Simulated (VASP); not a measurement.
VASP runs on GeS (space group Pnma) share one base input (PBE GGA, plane waves, VASP's PBE PAW potentials (set 64)) and change the settings named in each case.

### INCAR
```
! general
SYSTEM  = GeS
PREC    = Accurate
ENCUT   = 300
LREAL   = .FALSE.
LASPH   = .TRUE.

! electronic loop
EDIFF   = 1E-6
NELM    = 100
ALGO    = Normal
LMAXMIX = 4

! smearing
ISMEAR  = 0
SIGMA   = 0.01

! functional
GGA     = PE

! ions
ISIF    = 2

! output
LWAVE   = .FALSE.
LCHARG  = .FALSE.
```

POSCAR:
```
GeS
1
   10.7807500000     0.0000000000     0.0000000000
    0.0000000000     3.6031400000     0.0000000000
    0.0000000000     0.0000000000     4.5231300000
Ge S
4 4
Direct
  0.8722500000   0.2500000000   0.3668900000
  0.1277500000   0.7500000000   0.6331100000
  0.6277500000   0.7500000000   0.8668900000
  0.3722500000   0.2500000000   0.1331100000
  0.6548300000   0.2500000000   0.5147900000
  0.3451700000   0.7500000000   0.4852100000
  0.8451700000   0.7500000000   0.0147900000
  0.1548300000   0.2500000000   0.9852100000
```

### KPOINTS
```
Regular mesh
0
gamma
 2 4 3
0 0 0
```

POTCAR, in this order: Ge_d S (PBE.64 set). Program: vasp_std.

```json
[
 {"change": "base run", "E(σ→0) (eV/atom)": "-4.5679", "pressure (GPa)": "0.88"},
 {"change": "GGA = PS", "E(σ→0) (eV/atom)": "-4.9256", "pressure (GPa)": "…"},
 {"change": "GGA_COMPAT = .FALSE., LNONCOLLINEAR = .TRUE., LSORBIT = .TRUE., MAGMOM = 0.0 0.0 0.0 0.0 0.0 0.0 0.0 0.0 0.0 0.0 0.0 0.0 0.0 0.0 0.0 0.0 0.0 0.0 0.0 0.0 0.0 0.0 0.0 0.0, program vasp_ncl", "E(σ→0) (eV/atom)": "-4.5720", "pressure (GPa)": "…"},
 {"change": "KPOINTS 1×3×2 Γ-centred mesh", "E(σ→0) (eV/atom)": "-4.5228", "pressure (GPa)": "1.52"}
]
```

What belongs in the gaps?

- GGA_COMPAT = .FALSE., LNONCOLLINEAR = .TRUE., LSORBIT = .TRUE., MAGMOM = 0.0 0.0 0.0 0.0 0.0 0.0 0.0 0.0 0.0 0.0 0.0 0.0 0.0 0.0 0.0 0.0 0.0 0.0 0.0 0.0 0.0 0.0 0.0 0.0, program vasp_ncl, pressure (GPa): 0.91
- GGA = PS, pressure (GPa): -2.13

Energies of different potentials or functionals have different zeros.  At 300 eV the pressure can carry a Pulay error.

Left out are runs that ran out of time, are held back, or changed the cell or the kind of run, fixed moments of cells without a moment, rows past the twelfth, gaps on odd meshes, pressures of charged cells and columns that move by less than the noise.

The structure comes from a computed database's GeS entry. The cell was not relaxed at this level.
